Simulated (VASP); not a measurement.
# YSb (F-43m) in VASP: a series of runs

YSb is run at these levels: r2SCAN, HSE06; tasks: single point.

All numbers are computed with VASP 6.6.1; they aren't measurements. Logs are shortened: lines on timing, memory, paths and dates and some standing lists are left out, and cuts for length are marked.

## Step 1: The cell of the first run

The structure is cubic, space group F-43m (No. 216). The conventional cell has a = 6.937 Å, b = 6.937 Å, c = 6.937 Å, α = 90.00°, β = 90.00°, γ = 90.00°. Within 4.0 Å of Y (site symmetry -43m) lie 4 Sb at 3.00 Å. Sb (site symmetry -43m) has 4 Y at 3.00 Å within 4.0 Å.

## Step 2: Single point, r2SCAN

POSCAR reads:

```
YSb
1.0
    0.0000000000      3.4682596664      3.4682596664
    3.4682596664      0.0000000000      3.4682596664
    3.4682596664      3.4682596664      0.0000000000
Y Sb
1 1
Direct
    0.0000000000      0.0000000000      0.0000000000
    0.2500000000      0.2500000000      0.2500000000
```

INCAR.step1 reads:

```
PREC = Accurate
ENCUT = 550
ISMEAR = 0
SIGMA = 0.01
LREAL = F
LASPH = T
NELM = 120
NBANDS = 15
GGA = PE
ALGO = Normal
EDIFF = 1E-5
LWAVE = T
LCHARG = F
GGA_COMPAT = F
```

INCAR.step2 reads:

```
PREC = Accurate
ENCUT = 550
EDIFF = 1E-6
ISMEAR = 0
SIGMA = 0.01
LREAL = F
LASPH = T
NELM = 120
ALGO = Normal
ISIF = 2
LWAVE = F
LCHARG = F
METAGGA = R2SCAN
LMIXTAU = T
NBANDS = 15
ISTART = 1
GGA_COMPAT = F
```

KPOINTS reads:

```
Automatic mesh
0
Gamma
  6 6 6
```

Potentials or basis: VASP PAW PBE potentials, release 64 (Y_sv, Sb).

Launch:

```
cat potpaw_PBE.64/Y_sv/POTCAR potpaw_PBE.64/Sb/POTCAR > POTCAR
cp INCAR.step1 INCAR
mpirun -np 1 vasp_std > vasp.out
cp INCAR.step2 INCAR
mpirun -np 1 vasp_std > vasp.out
```

OUTCAR:

```text
PREC = Accurate
   ENCUT = 550
   EDIFF = 1E-6
   ISMEAR = 0
   LREAL = F
   LASPH = T
   NELM = 120
   ISIF = 2
   METAGGA = R2SCAN
   ISTART = 1

 ion  position               nearest neighbor table
   1  0.000  0.000  0.000-   2 3.00   2 3.00   2 3.00   2 3.00
   2  0.250  0.250  0.250-   1 3.00   1 3.00   1 3.00   1 3.00

  LATTYP: Found a face centered cubic cell.
 ALAT       =     6.9365193328

  Lattice vectors:

 A1 = (   0.0000000000,   3.4682596664,   3.4682596664)
 A2 = (   3.4682596664,   0.0000000000,   3.4682596664)
 A3 = (   3.4682596664,   3.4682596664,   0.0000000000)

Analysis of symmetry for initial positions (statically):
=====================================================================
 Subroutine PRICEL returns:
 Original cell was already a primitive cell.

 Routine SETGRP: Setting up the symmetry group for a
 face centered cubic supercell.

 Subroutine GETGRP returns: Found 24 space group operations
 (whereof 24 operations were pure point group operations)
 out of a pool of 48 trial point group operations.

The static configuration has the point symmetry T_d .

Analysis of symmetry for dynamics (positions and initial velocities):
=====================================================================
 Subroutine PRICEL returns:
 Original cell was already a primitive cell.

 Routine SETGRP: Setting up the symmetry group for a
 face centered cubic supercell.

 Subroutine GETGRP returns: Found 24 space group operations
 (whereof 24 operations were pure point group operations)
 out of a pool of 48 trial point group operations.

The dynamic configuration has the point symmetry T_d .

 Subroutine INISYM returns: Found 24 space group operations
 (whereof 24 operations are pure point group operations),
 and found     1 'primitive' translations

----------------------------------------------------------------------------------------

                                     Primitive cell

  volume of cell :      83.4382

  direct lattice vectors                    reciprocal lattice vectors
     0.000000000  3.468259666  3.468259666    -0.144164523  0.144164523  0.144164523
     3.468259666  0.000000000  3.468259666     0.144164523 -0.144164523  0.144164523
     3.468259666  3.468259666  0.000000000     0.144164523  0.144164523 -0.144164523

  length of vectors
     4.904859858  4.904859858  4.904859858     0.249700278  0.249700278  0.249700278

  position of ions in fractional coordinates (direct lattice)
     0.000000000  0.000000000  0.000000000
     0.250000000  0.250000000  0.250000000

  ion indices of the primitive-cell ions
   primitive index   ion index
                 1           1
                 2           2

----------------------------------------------------------------------------------------

 KPOINTS: Automatic mesh

Automatic generation of k-mesh.
 Grid dimensions read from file:
 generate k-points for:    6    6    6

 Generating k-lattice:

  Cartesian coordinates                     Fractional coordinates (reciprocal lattice)
    -0.024027420  0.024027420  0.024027420     0.166666667  0.000000000  0.000000000
     0.024027420 -0.024027420  0.024027420     0.000000000  0.166666667  0.000000000
     0.024027420  0.024027420 -0.024027420     0.000000000  0.000000000  0.166666667

  Length of vectors
     0.041616713  0.041616713  0.041616713

  Shift w.r.t. Gamma in fractional coordinates (k-lattice)
     0.000000000  0.000000000  0.000000000

 Subroutine IBZKPT returns following result:
 ===========================================

 Found     16 irreducible k-points:

 Following reciprocal coordinates:
            Coordinates               Weight
  0.000000  0.000000  0.000000      1.000000
  0.166667  0.000000  0.000000      8.000000
  0.333333  0.000000  0.000000      8.000000
  0.500000  0.000000  0.000000      4.000000
  0.166667  0.166667  0.000000      6.000000
  0.333333  0.166667  0.000000     24.000000
[... 8 lines left out ...]
 -0.333333  0.333333  0.166667     24.000000
 -0.333333  0.500000  0.166667     12.000000
   k-points           NKPTS =     16   k-points in BZ     NKDIM =     16   number of bands    NBANDS=     15
   number of dos      NEDOS =    301   number of ions     NIONS =      2
   total plane-waves  NPLWV =  64000
   dimension x,y,z NGX =    40 NGY =   40 NGZ =   40
   dimension x,y,z NGXF=    80 NGYF=   80 NGZF=   80
   ions per type =               1   1
   NGX,Y,Z   is equivalent  to a cutoff of  13.56, 13.56, 13.56 a.u.
   NGXF,Y,Z  is equivalent  to a cutoff of  27.12, 27.12, 27.12 a.u.
 SYSTEM =  unknown system
   PREC   = accura    normal or accurate (medium, high low for compatibility)
   ISTART =      1    job   : 0-new  1-cont  2-samecut
   ICHARG =      0    charge: 1-file 2-atom 10-const
   ISPIN  =      1    spin polarized calculation?
   LNONCOLLINEAR =      F non collinear calculations
   LSORBIT =      F    spin-orbit coupling
   LASPH  =      T    aspherical Exc in radial PAW
   ENCUT  =  550.0 eV  40.42 Ry    6.36 a.u.   9.38  9.38  9.38*2*pi/ulx,y,z
   NELM   =    120;   NELMIN=  2; NELMDL=  0     # of ELM steps
   EDIFF  = 0.1E-05   stopping-criterion for ELM
   LREAL  =      F    real-space projection
   EDIFFG = 0.1E-04   stopping-criterion for IOM
   NSW    =      0    number of steps for IOM
   IBRION =     -1    ionic relax: 0-MD 1-quasi-New 2-CG
   NFREE  =      0    steps in history (QN), initial steepest desc. (CG)
   ISIF   =      2    stress and relaxation
   ISYM   =      2    0-nonsym 1-usesym 2-fastsym
   POTIM  = 0.5000    time-step for ionic-motion
   TEBEG  =    0.0;   TEEND  =   0.0 temperature during run
   PSTRESS=    0.0 pullay stress
   NELECT =      16.0000    total number of electrons
   NUPDOWN=      -1.0000    fix difference up-down
   EMIN   =  10.00;   EMAX   =-10.00  energy-range for DOS
   EFERMI =   0.00;   METHOD = LEGACY
   ISMEAR =     0;   SIGMA  =   0.01  broadening in eV -4-tet -1-fermi 0-gaus
   EFERMI_NEDOS =   21; number of points for ismear=-14 and -15
   IALGO  =     38    algorithm
   IMIX   =      4    mixing-type and parameters
     AMIX     =   0.40;   BMIX     =  1.00
     AMIX_MAG =   1.60;   BMIX_MAG =  1.00
  volume/ion in A,a.u.               =      41.72       281.53
  Fermi-wavevector in a.u.,A,eV,Ry     =   0.944046  1.783989 12.125827  0.891223
  Thomas-Fermi vector in A             =   2.071813
   LORBIT       =      0    0 simple, 1 ext, 2 COOP (PROOUT), +10 PAW based schemes
   METAGGA = R2SCAN    functional components
   LHFCALC =     F    Hartree Fock is set to
   AEXX    =    0.0000 exact exchange contribution
   IVDW    =     0    specifies the selected vdW correction
   LEPSILON=     F    determine dielectric tensor
   LRPA    =     F    only Hartree local field effects (RPA)
 non-spin polarized calculation
 Gauss-broadening in eV      SIGMA  =   0.01
  energy-cutoff  :      550.00
  volume of cell :       83.44
 maximum number of plane-waves:      2457
 NGX is ok and might be reduce to    40
   NGX = 19   NGY = 19   NGZ = 19

 number of electron      16.0000000 magnetization

 Free energy of the ion-electron system (eV)
  ---------------------------------------------------
  ext. energy  EPLUGINS =         0.00000000
  ---------------------------------------------------
  free energy    TOTEN  =       -47.68899219 eV

  energy without entropy =      -47.68899219  energy(sigma->0) =      -47.68899219

 E-fermi :   1.6251     XC(G=0):  -8.3835

 val. band max:        1.4860875800   @ k =   0.5000   0.5000   0.0000
 cond. band min:       3.2262989551   @ k =   0.5000   0.5000   0.0000
 fundamental gap:      1.7402113751
 Fermi energy:         1.6251037504

 k-point     1 :       0.0000    0.0000    0.0000
  band No.  band energies     occupation
      1     -42.2950      2.00000
      2     -21.5926      2.00000
      3     -21.5926      2.00000
      4     -21.5926      2.00000
      5      -6.6591      2.00000
      6       0.9823      2.00000
      7       0.9823      2.00000
      8       0.9823      2.00000
      9       4.6720      0.00000
     10       4.6720      0.00000
     11       4.8768      0.00000
     12       8.1013      0.00000
     13       8.1013      0.00000
     14       8.1013      0.00000
     15       9.1941      0.00000

 k-point     2 :       0.1667    0.0000    0.0000
  band No.  band energies     occupation
      1     -42.2947      2.00000
      2     -21.6015      2.00000
      3     -21.5939      2.00000
      4     -21.5939      2.00000
      5      -6.5272      2.00000
      6       0.5822      2.00000
      7       1.0520      2.00000
      8       1.0520      2.00000
      9       4.5755      0.00000
     10       4.5755      0.00000
     11       5.6153      0.00000
     12       7.0269      0.00000
     13       7.9039      0.00000
     14       7.9039      0.00000
     15       8.7418      0.00000

 k-point     3 :       0.3333    0.0000    0.0000
  band No.  band energies     occupation
      1     -42.2941      2.00000
      2     -21.6192      2.00000
      3     -21.5965      2.00000
      4     -21.5965      2.00000
      5      -6.2455      2.00000
      6       0.0254      2.00000
      7       1.1723      2.00000
      8       1.1723      2.00000
      9       4.6428      0.00000
     10       4.6428      0.00000
     11       5.3152      0.00000
     12       6.6662      0.00000
     13       6.9376      0.00000
     14       6.9376      0.00000
     15       9.0975      0.00000

 k-point     4 :       0.5000    0.0000    0.0000
  band No.  band energies     occupation
      1     -42.2937      2.00000
      2     -21.6280      2.00000
      3     -21.5979      2.00000
      4     -21.5979      2.00000
      5      -6.0943      2.00000
      6      -0.1859      2.00000
      7       1.2193      2.00000
      8       1.2193      2.00000
      9       4.6824      0.00000
     10       4.9198      0.00000
     11       4.9198      0.00000
     12       6.2311      0.00000
     13       6.2311      0.00000
     14       6.6885      0.00000
     15      10.3302      0.00000
[... 163 lines left out ...]
 k-point    14 :       0.5000    0.3333    0.1667
  band No.  band energies     occupation
      1     -42.2936      2.00000
      2     -21.6217      2.00000
      3     -21.6054      2.00000
      4     -21.6004      2.00000
      5      -6.0534      2.00000
      6       0.0460      2.00000
      7       0.9070      2.00000
      8       1.3256      2.00000
      9       3.8431      0.00000
     10       4.6378      0.00000
     11       5.1585      0.00000
     12       5.9905      0.00000
     13       6.7238      0.00000
     14       8.3109      0.00000
     15       9.0840      0.00000

 k-point    15 :      -0.3333    0.3333    0.1667
  band No.  band energies     occupation
      1     -42.2934      2.00000
      2     -21.6245      2.00000
      3     -21.6084      2.00000
      4     -21.6022      2.00000
      5      -5.9520      2.00000
      6       0.2242      2.00000
      7       0.5893      2.00000
      8       1.3716      2.00000
      9       3.6195      0.00000
     10       4.5849      0.00000
     11       5.0228      0.00000
     12       5.9634      0.00000
     13       6.4351      0.00000
     14       8.5535      0.00000
     15       9.8142      0.00000

 k-point    16 :      -0.3333    0.5000    0.1667
  band No.  band energies     occupation
      1     -42.2933      2.00000
      2     -21.6258      2.00000
      3     -21.6080      2.00000
      4     -21.6049      2.00000
      5      -5.9024      2.00000
      6       0.0136      2.00000
      7       0.8790      2.00000
      8       1.4249      2.00000
      9       3.2984      0.00000
     10       4.5422      0.00000
     11       5.1688      0.00000
     12       5.5697      0.00000
     13       6.2502      0.00000
     14       9.1738      0.00000
     15       9.7619      0.00000

------------------------ aborting loop because EDIFF is reached ----------------------------------------

  FORCE on cell =-STRESS in cart. coord.  units (eV):
  Direction    XX          YY          ZZ          XY          YZ          ZX
  --------------------------------------------------------------------------------------
  -------------------------------------------------------------------------------------
  Total        0.0151499      0.0151499      0.0151499      0.0000000      0.0000000      0.0000000
  in kB        0.2909086      0.2909086      0.2909086      0.0000000      0.0000000      0.0000000
  external PRESSURE =       0.2909086 kB  Pullay stress =       0.0000000 kB

 VOLUME and BASIS-vectors are now :
 -----------------------------------------------------------------------------
  energy-cutoff  :      550.00
  volume of cell :       83.44
      direct lattice vectors                 reciprocal lattice vectors
     0.000000000  3.468259666  3.468259666    -0.144164523  0.144164523  0.144164523
     3.468259666  0.000000000  3.468259666     0.144164523 -0.144164523  0.144164523
     3.468259666  3.468259666  0.000000000     0.144164523  0.144164523 -0.144164523

 POSITION                                       TOTAL-FORCE (eV/Angst)
 -----------------------------------------------------------------------------------
      0.00000      0.00000      0.00000         0.000000      0.000000      0.000000
      1.73413      1.73413      1.73413        -0.000000     -0.000000     -0.000000
 -----------------------------------------------------------------------------------
    total drift:                                0.000000      0.000000      0.000000

  FREE ENERGIE OF THE ION-ELECTRON SYSTEM (eV)
  ---------------------------------------------------
  free  energy   TOTEN  =       -47.6889921861 eV

  energy  without entropy=      -47.6889921861  energy(sigma->0) =      -47.68899219
```

Run time: 2.5 min. Hardware: 1 thread of Intel Xeon (Emerald Rapids), shared host; peak memory 0.28 GiB.

What came out:

- Free energy: -47.6890 eV
- Pressure: 0.0 GPa
- Band gap on the k mesh: 1.74 eV

Caveat: the structure was generated, so it needn't be the stable form of YSb; the PAW data sets were made with another functional, which shifts forces and pressure a little; spin-orbit coupling is left out, which moves the levels of the heavy elements. A k mesh can miss the band edges.

## Step 3: Single point, HSE06

POSCAR is that of step 2.

INCAR.step1 reads:

```
SYSTEM = YSb
PREC = Accurate ; ENCUT = 400
EDIFF = 1E-5 ; ISMEAR = 0
SIGMA = 0.01 ; LREAL = .False.
LASPH = .True. ; NELM = 120
ALGO = Normal ; ISIF = 2
LWAVE = .True. ; LCHARG = .False.
NBANDS = 15 ; GGA = PE
GGA_COMPAT = .False.
```

INCAR.step2 reads:

```
SYSTEM = YSb
PREC = Accurate ; ENCUT = 400
EDIFF = 1E-6 ; ISMEAR = 0
SIGMA = 0.01 ; LREAL = .False.
LASPH = .True. ; NELM = 120
ALGO = Normal ; ISIF = 2
LWAVE = .False. ; LCHARG = .False.
GGA = PE ; LHFCALC = .True.
HFSCREEN = 0.2079 ; PRECFOCK = Normal
NBANDS = 15 ; ISTART = 1
GGA_COMPAT = .False.
```

KPOINTS reads:

```
Automatic mesh
0
Gamma
  4 4 4
  0 0 0
```

Potentials or basis: VASP PAW PBE potentials, release 64 (Y_sv, Sb).

Launch:

```
cat potpaw_PBE.64/Y_sv/POTCAR potpaw_PBE.64/Sb/POTCAR > POTCAR
cp INCAR.step1 INCAR
mpirun -np 1 vasp_std > vasp.out
cp INCAR.step2 INCAR
mpirun -np 1 vasp_std > vasp.out
```

Wall time 7.1 min (1 thread of Intel Xeon (Emerald Rapids), shared host); peak memory 0.29 GiB.

The run converged. Its results:

| Item | Value |
| --- | --- |
| Free energy | -14.0844 eV |
| Pressure | -0.3 GPa |
| Band gap on the k mesh | 2.14 eV |

Levels at points of the mesh, in eV from the valence-band top:
| k point | band 5 | band 6 | band 7 | band 8 | band 9 | band 10 | band 11 | band 12 |
| --- | --- | --- | --- | --- | --- | --- | --- | --- |
| (0.00, 0.00, 0.00) | -8.64 | -0.49 | -0.49 | -0.49 | 3.57 | 3.75 | 3.75 | 7.16 |
| (0.50, 0.00, 0.00) | -8.01 | -1.82 | -0.24 | -0.24 | 3.65 | 3.98 | 3.98 | 5.29 |
| (0.50, 0.50, 0.00) | -7.79 | -1.96 | 0.00 | 0.00 | 2.14 | 3.49 | 4.47 | 4.50 |

Caveat: the structure was generated, so it needn't be the stable form of YSb; the PAW data sets were made with another functional, which shifts forces and pressure a little; spin-orbit coupling is left out, which moves the levels of the heavy elements. A k mesh can miss the band edges.
